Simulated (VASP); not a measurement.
Calculation: PBE GGA, VASP's PBE PAW potentials (set 64) (plane waves; VASP).

VASP input:

**KPOINTS**
```
Automatic mesh
0
Gamma
6 6 1
0 0 0
```

### INCAR
```
# general
SYSTEM  = Pd16Cl
PREC    = Normal
ENCUT   = 400
LREAL   = F
LASPH   = T

# electronic loop
EDIFF   = 1E-5
NELM    = 100
NELMIN  = 4
ALGO    = Normal
LMAXMIX = 4

# smearing
ISMEAR  = 1
SIGMA   = 0.1

# functional
GGA     = PE

# ions
IBRION  = 2
NSW     = 50
ISIF    = 2
EDIFFG  = -0.03

# output
LWAVE   = T
LCHARG  = F

# other
LDIPOL  = T
IDIPOL  = 3
DIPOL   = 0.5 0.5 0.5
```

File POSCAR:
```
Pd16Cl
1.0
  5.5764177466   0.0000000000   0.0000000000
  2.7882083665   4.8293196743   0.0000000000
  0.0000000000   0.0000000000  21.0208759401
Pd Cl
16 1
Cartesian
  0.0000000000   0.0000000000   7.0955966736
  2.7882088733   0.0000000000   7.0955966736
  1.3941041833   2.4146598371   7.0955966736
  4.1823130565   2.4146598371   7.0955966736
  1.3941071404   0.8048882222   9.3721575379
  4.1823160137   0.8048882222   9.3721575379
  2.7882113236   3.2195480593   9.3721575379
  5.5764201969   3.2195480593   9.3721575379
 -0.0000029571   1.6097716150  11.6487184022
  2.7882059162   1.6097716150  11.6487184022
  1.3941012261   4.0244314521  11.6487184022
  4.1823100994   4.0244314521  11.6487184022
  0.0000000000   0.0000000000  13.9252792665
  2.7882088733   0.0000000000  13.9252792665
  1.3941041833   2.4146598371  13.9252792665
  4.1823130565   2.4146598371  13.9252792665
  0.0000000000   0.0000000000  16.3681993430
```

POTCAR, in this order: Pd Cl (PBE.64 set). Program: vasp_std.

The run wrote:

OSZICAR:
```
...
DAV:   4    -0.818619136436E+02   -0.35574E-03   -0.76420E-04  1496   0.145E-01    0.118E-01
DAV:   5    -0.818618450572E+02    0.68586E-04   -0.52035E-04  1508   0.132E-01    0.583E-02
DAV:   6    -0.818618319587E+02    0.13098E-04   -0.10231E-04  1208   0.630E-02    0.333E-02
DAV:   7    -0.818618340781E+02   -0.21194E-05   -0.26225E-05   852   0.333E-02
   4 F= -.81861834E+02 E0= -.81861573E+02  d E =-.151725E+00
       N       E                     dE             d eps       ncg     rms          rms(c)
DAV:   1    -0.818654679960E+02   -0.36360E-02   -0.22619E+00  1400   0.411E+00    0.524E-01
DAV:   2    -0.818706697000E+02   -0.52017E-02   -0.47347E-02  1444   0.768E-01    0.481E-01
DAV:   3    -0.819247999105E+02   -0.54130E-01   -0.27146E-01  1764   0.203E+00    0.263E+00
DAV:   4    -0.818706733516E+02    0.54127E-01   -0.28580E-01  1776   0.195E+00    0.549E-01
DAV:   5    -0.818696400913E+02    0.10333E-02   -0.74331E-03  1612   0.406E-01    0.272E-01
DAV:   6    -0.818696853016E+02   -0.45210E-04   -0.15108E-03  1532   0.223E-01    0.242E-01
DAV:   7    -0.818692602702E+02    0.42503E-03   -0.11863E-03  1580   0.205E-01    0.109E-01
DAV:   8    -0.818692960123E+02   -0.35742E-04   -0.47597E-04  1456   0.123E-01    0.998E-02
DAV:   9    -0.818692630354E+02    0.32977E-04   -0.16097E-04  1460   0.747E-02    0.564E-02
DAV:  10    -0.818692600961E+02    0.29393E-05   -0.67119E-05  1024   0.425E-02
   5 F= -.81869260E+02 E0= -.81868964E+02  d E =-.742602E-02
       N       E                     dE             d eps       ncg     rms          rms(c)
DAV:   1    -0.818654327650E+02    0.38303E-02   -0.44037E+00  1400   0.573E+00    0.735E-01
DAV:   2    -0.818747599894E+02   -0.93272E-02   -0.90424E-02  1452   0.104E+00    0.596E-01
DAV:   3    -0.819806089942E+02   -0.10585E+00   -0.52052E-01  1756   0.276E+00    0.369E+00
DAV:   4    -0.818743768806E+02    0.10623E+00   -0.50337E-01  1792   0.267E+00    0.640E-01
DAV:   5    -0.818736620128E+02    0.71487E-03   -0.10597E-02  1596   0.483E-01    0.392E-01
DAV:   6    -0.818737222088E+02   -0.60196E-04   -0.31768E-03  1540   0.329E-01    0.348E-01
DAV:   7    -0.818728409316E+02    0.88128E-03   -0.29306E-03  1552   0.305E-01    0.159E-01
DAV:   8    -0.818728922077E+02   -0.51276E-04   -0.10352E-03  1460   0.174E-01    0.143E-01
DAV:   9    -0.818728187436E+02    0.73464E-04   -0.41592E-04  1456   0.109E-01    0.829E-02
DAV:  10    -0.818728065941E+02    0.12149E-04   -0.20404E-04  1492   0.703E-02    0.655E-02
DAV:  11    -0.818727896322E+02    0.16962E-04   -0.11955E-04  1012   0.487E-02    0.237E-02
DAV:  12    -0.818727908741E+02   -0.12419E-05   -0.26081E-05   840   0.281E-02
   6 F= -.81872791E+02 E0= -.81872504E+02  d E =-.109568E-01
       N       E                     dE             d eps       ncg     rms          rms(c)
DAV:   1    -0.818731501269E+02   -0.36049E-03   -0.23855E+00  1400   0.419E+00    0.407E-01
DAV:   2    -0.818841103170E+02   -0.10960E-01   -0.74468E-02  1496   0.985E-01    0.995E-01
DAV:   3    -0.818930188784E+02   -0.89086E-02   -0.18766E-01  1636   0.164E+00    0.150E+00
DAV:   4    -0.818780431371E+02    0.14976E-01   -0.58878E-02  1620   0.100E+00    0.452E-01
DAV:   5    -0.818767270725E+02    0.13161E-02   -0.35833E-03  1608   0.341E-01    0.162E-01
DAV:   6    -0.818768734780E+02   -0.14641E-03   -0.94512E-04  1472   0.169E-01    0.180E-01
DAV:   7    -0.818768412827E+02    0.32195E-04   -0.75683E-04  1504   0.129E-01    0.149E-01
DAV:   8    -0.818767949598E+02    0.46323E-04   -0.68730E-04  1476   0.128E-01    0.110E-01
DAV:   9    -0.818767590090E+02    0.35951E-04   -0.37553E-04  1520   0.827E-02    0.468E-02
DAV:  10    -0.818767499643E+02    0.90447E-05   -0.85502E-05  1180   0.585E-02
   7 F= -.81876750E+02 E0= -.81876243E+02  d E =-.395909E-02
       N       E                     dE             d eps       ncg     rms          rms(c)
DAV:   1    -0.818719594314E+02    0.47996E-02   -0.43739E+00  1400   0.568E+00    0.551E-01
DAV:   2    -0.818883925558E+02   -0.16433E-01   -0.11764E-01  1496   0.124E+00    0.114E+00
DAV:   3    -0.819162332009E+02   -0.27841E-01   -0.33824E-01  1652   0.223E+00    0.228E+00
DAV:   4    -0.818808246523E+02    0.35409E-01   -0.13241E-01  1668   0.148E+00    0.601E-01
DAV:   5    -0.818785657631E+02    0.22589E-02   -0.69482E-03  1652   0.466E-01    0.220E-01
DAV:   6    -0.818787819763E+02   -0.21621E-03   -0.20446E-03  1468   0.237E-01    0.243E-01
DAV:   7    -0.818787370302E+02    0.44946E-04   -0.13578E-03  1496   0.170E-01    0.202E-01
DAV:   8    -0.818786636102E+02    0.73420E-04   -0.14131E-03  1480   0.172E-01    0.161E-01
DAV:   9    -0.818785553539E+02    0.10826E-03   -0.72476E-04  1512   0.113E-01    0.473E-02
DAV:  10    -0.818785559517E+02   -0.59778E-06   -0.12129E-04  1464   0.699E-02    0.306E-02
DAV:  11    -0.818785564342E+02   -0.48251E-06   -0.34980E-05   848   0.361E-02
   8 F= -.81878556E+02 E0= -.81877810E+02  d E =-.576556E-02
       N       E                     dE             d eps       ncg     rms          rms(c)
DAV:   1    -0.818755981735E+02    0.29578E-02   -0.29681E+00  1400   0.468E+00    0.730E-01
DAV:   2    -0.818895525656E+02   -0.13954E-01   -0.10526E-01  1480   0.118E+00    0.107E+00
DAV:   3    -0.819736329762E+02   -0.84080E-01   -0.56937E-01  1712   0.290E+00    0.354E+00
DAV:   4    -0.818885600209E+02    0.85073E-01   -0.39449E-01  1712   0.251E+00    0.996E-01
DAV:   5    -0.818817266741E+02    0.68333E-02   -0.21263E-02  1624   0.826E-01    0.262E-01
DAV:   6    -0.818816574133E+02    0.69261E-04   -0.33249E-03  1512   0.358E-01    0.227E-01
DAV:   7    -0.818816133260E+02    0.44087E-04   -0.24450E-03  1532   0.226E-01    0.209E-01
DAV:   8    -0.818814184508E+02    0.19488E-03   -0.12839E-03  1488   0.173E-01    0.126E-01
DAV:   9    -0.818813795685E+02    0.38882E-04   -0.60587E-04  1532   0.118E-01    0.866E-02
DAV:  10    -0.818813339486E+02    0.45620E-04   -0.24515E-04  1480   0.863E-02    0.294E-02
DAV:  11    -0.818813435360E+02   -0.95874E-05   -0.44947E-05   924   0.362E-02
   9 F= -.81881344E+02 E0= -.81880299E+02  d E =-.278710E-02
       N       E                     dE             d eps       ncg     rms          rms(c)
DAV:   1    -0.818812338202E+02    0.10013E-03   -0.72209E-02  1404   0.732E-01    0.116E-01
DAV:   2    -0.818840024846E+02   -0.27687E-02   -0.13317E-02  1532   0.434E-01    0.584E-01
DAV:   3    -0.818816374809E+02    0.23650E-02   -0.19194E-02  1576   0.526E-01    0.212E-01
DAV:   4    -0.818815971252E+02    0.40356E-04   -0.19340E-03  1540   0.212E-01    0.163E-01
DAV:   5    -0.818813763614E+02    0.22076E-03   -0.50826E-04  1552   0.141E-01    0.422E-02
DAV:   6    -0.818813790262E+02   -0.26649E-05   -0.75037E-05  1212   0.507E-02
  10 F= -.81881379E+02 E0= -.81880316E+02  d E =-.282259E-02
       N       E                     dE             d eps       ncg     rms          rms(c)
DAV:   1    -0.818798556880E+02    0.15207E-02   -0.22989E+00  1400   0.417E+00    0.285E-01
DAV:   2    -0.819189690857E+02   -0.39113E-01   -0.18926E-01  1492   0.165E+00    0.221E+00
DAV:   3    -0.818827855964E+02    0.36183E-01   -0.15484E-01  1528   0.155E+00    0.273E-01
DAV:   4    -0.818840211323E+02   -0.12355E-02   -0.10927E-02  1520   0.519E-01    0.436E-01
DAV:   5    -0.818828562763E+02    0.11649E-02   -0.30893E-03  1520   0.329E-01    0.188E-01
DAV:   6    -0.818828537674E+02    0.25089E-05   -0.66837E-04  1548   0.144E-01    0.174E-01
DAV:   7    -0.818829116075E+02   -0.57840E-04   -0.76764E-04  1468   0.133E-01    0.163E-01
DAV:   8    -0.818827607334E+02    0.15087E-03   -0.75101E-04  1516   0.142E-01    0.927E-02
DAV:   9    -0.818827570812E+02    0.36521E-05   -0.34687E-04  1472   0.845E-02    0.623E-02
DAV:  10    -0.818827262780E+02    0.30803E-04   -0.10635E-04  1312   0.651E-02    0.190E-02
DAV:  11    -0.818827280486E+02   -0.17706E-05   -0.14497E-05   812   0.191E-02
  11 F= -.81882728E+02 E0= -.81881549E+02  d E =-.134902E-02
```

File OUTCAR:
```
------------------------ aborting loop because EDIFF is reached ----------------------------------------
  FORCE on cell =-STRESS in cart. coord.  units (eV):
  Direction    XX          YY          ZZ          XY          YZ          ZX
  --------------------------------------------------------------------------------------
  Total       -8.2947564     -8.2947572     -0.8907920      0.0000009      0.0000000      0.0000000
  in kB      -23.4758947    -23.4758971     -2.5211275      0.0000025      0.0000000      0.0000000
  external PRESSURE =     -16.4909731 kB  Pullay stress =       0.0000000 kB
  volume of cell :      566.10
      direct lattice vectors                 reciprocal lattice vectors
     5.576417747  0.000000000  0.000000000     0.179326594 -0.103534233  0.000000000
     2.788208367  4.829319674  0.000000000     0.000000000  0.207068504  0.000000000
     0.000000000  0.000000000 21.020875940     0.000000000  0.000000000  0.047571757
 POSITION                                       TOTAL-FORCE (eV/Angst)
 -----------------------------------------------------------------------------------
      0.00000      0.00000      7.12413        -0.000000      0.000000     -0.005965
      2.78821      0.00332      7.10846        -0.000000      0.006745      0.005700
      1.39698      2.41300      7.10846         0.005841     -0.003372      0.005700
      4.17944      2.41300      7.10846        -0.005841     -0.003372      0.005700
      1.39418      0.80493      9.40124         0.006420      0.003707     -0.001075
      4.18224      0.80493      9.40124        -0.006420      0.003707     -0.001075
      2.78821      3.21947      9.40124         0.000000     -0.007414     -0.001075
      5.57642      3.21955      9.37626        -0.000000      0.000000     -0.003898
      5.57641      1.60846     11.65621        -0.000000      0.011625      0.001802
      2.78821      1.60977     11.64088        -0.000000      0.000000      0.011912
      6.97166      4.02509     11.65621        -0.010067     -0.005812      0.001802
      4.18117      4.02509     11.65621         0.010067     -0.005812      0.001802
      0.00000      0.00000     13.93652        -0.000000      0.000000     -0.001018
      5.57642      4.82547     13.92524         0.000000     -0.020951     -0.007123
      6.96719      2.41658     13.92524        -0.018144      0.010476     -0.007123
      4.18565      2.41658     13.92524         0.018144      0.010476     -0.007123
      0.00000      0.00000     16.18397        -0.000000      0.000000      0.001054
 -----------------------------------------------------------------------------------
    total drift:                               -0.000031     -0.000018     -0.003774
  FREE ENERGIE OF THE ION-ELECTRON SYSTEM (eV)
  ---------------------------------------------------
  free  energy   TOTEN  =       -81.8827280486 eV

  energy  without entropy=      -81.8791898484  energy(sigma->0) =      -81.88154865

 reached required accuracy - stopping structural energy minimisation
```
(Selected blocks of OUTCAR.)

### CONTCAR
```
Pd16Cl
   1.00000000000000
     5.5764177465999998    0.0000000000000000    0.0000000000000000
     2.7882083665000001    4.8293196742999998    0.0000000000000000
     0.0000000000000000    0.0000000000000000   21.0208759401000016
  Pd              Cl
    16     1
Direct
     0.0000000000000000    0.0000000000000000    0.3389072791043970
     0.4996559376735124    0.0006881246529753    0.3381617211497890
     0.0006881246529753    0.4996559376735124    0.3381617211497890
     0.4996559376735124    0.4996559376735124    0.3381617211497890
     0.1666755197419967    0.1666755197419967    0.4472336797231476
     0.6666499605159969    0.1666755197419967    0.4472336797231476
     0.1666755197419967    0.6666499605159969    0.4472336797231476
     0.6666669999999968    0.6666669999999968    0.4460450525742971
     0.8334692260962543    0.3330605478075012    0.5545065328819118
     0.3333330000000032    0.3333330000000032    0.5537771313309718
     0.8334692260962543    0.8334692260962543    0.5545065328819118
     0.3330605478075012    0.8334692260962543    0.5545065328819118
     0.0000000000000000    0.0000000000000000    0.6629849581474754
     0.5003985387039073    0.9992029225921850    0.6624479496685852
     0.9992029225921850    0.5003985387039073    0.6624479496685852
     0.5003985387039073    0.5003985387039073    0.6624479496685852
     0.0000000000000000    0.0000000000000000    0.7698999285725565
```

File OUTCAR:
```
 val. band max:        1.0042736179   @ k =   0.3333  -0.0000   0.0000

 cond. band min:       1.0106311178   @ k =   0.1667  -0.0000   0.0000


 Fermi energy:         1.0105715774

 k-point     1 :       0.0000    0.0000    0.0000
  band No.  band energies     occupation
      1     -13.3059      2.00000
      2      -5.3702      2.00000
      3      -4.3302      2.00000
      4      -3.8408      2.00000
      5      -3.8055      2.00000
      6      -3.8055      2.00000
      7      -3.7966      2.00000
      8      -3.7625      2.00000
      9      -3.6750      2.00000
     10      -3.6750      2.00000
     11      -3.6510      2.00000
     12      -3.5711      2.00000
     13      -3.5244      2.00000
     14      -3.5244      2.00000
     15      -3.2851      2.00000
     16      -3.2851      2.00000
     17      -3.2465      2.00000
     18      -3.1226      2.00000
     19      -3.1160      2.00000
     20      -3.1160      2.00000
     21      -2.9993      2.00000
     22      -2.8015      2.00000
     23      -2.8015      2.00000
     24      -2.5346      2.00000
     25      -2.1344      2.00000
     26      -2.1344      2.00000
     27      -1.8056      2.00000
     28      -1.7313      2.00000
     29      -1.7313      2.00000
     30      -1.7041      2.00000
     31      -1.6242      2.00000
     32      -1.5791      2.00000
     33      -1.5790      2.00000
     34      -1.5057      2.00000
     35      -1.5057      2.00000
     36      -1.4190      2.00000
     37      -1.4190      2.00000
     38      -1.3888      2.00000
     39      -1.3852      2.00000
     40      -1.2753      2.00000
     41      -1.2753      2.00000
     42      -1.1738      2.00000
     43      -1.1738      2.00000
     44      -1.0776      2.00000
     45      -1.0776      2.00000
     46      -0.6272      2.00000
     47      -0.6272      2.00000
     48      -0.6165      2.00000
     49      -0.5428      2.00000
     50      -0.5405      2.00000
     51      -0.5405      2.00000
...
```

The cell is a thin slab with vacuum, built from Pd (fcc): (111) face, Cl adsorbed on top of a Pd atom. Symmetry holds Cl at this site during the relaxation; Cl on Pd(111) prefers the hollow sites, so this isn't the most stable adsorption structure.
